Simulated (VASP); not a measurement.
A convergence study with VASP on C (diamond): one setting is varied, all else stays as given below, so the limit is that of these other settings.

```
C
1.0
    0.00000     1.78350     1.78350
    1.78350     0.00000     1.78350
    1.78350     1.78350     0.00000
C
2
Direct
  0.00000   0.00000   0.00000
  0.25000   0.25000   0.25000
```

All values below come from LDA (Ceperley-Alder, Perdew-Zunger), VASP's LDA PAW potentials (set 64) (plane waves; VASP). The tightest run used: 700 eV cut-off, 24×24×24 Γ-centred mesh, Gaussian smearing of 0.010 eV, potentials C.

```csv
setting,mean ε∞,highest Γ mode (cm⁻¹),irreducible k-points
4×4×4 mesh,7.35,1312.8,8
6×6×6 mesh,6.10,1288.4,16
8×8×8 mesh,5.86,1286.0,29
```

Task: These are the cheaper rows. Estimate the results at 24×24×24 mesh, and how far the last row shown lies from them.

Result: 
```tsv
quantity	tightest run	last row shown is off by
mean ε∞	5.80	0.06
highest Γ mode (cm⁻¹)	1285.8	0.2
```

The compound is C in the diamond structure. The cell was not relaxed at this level.
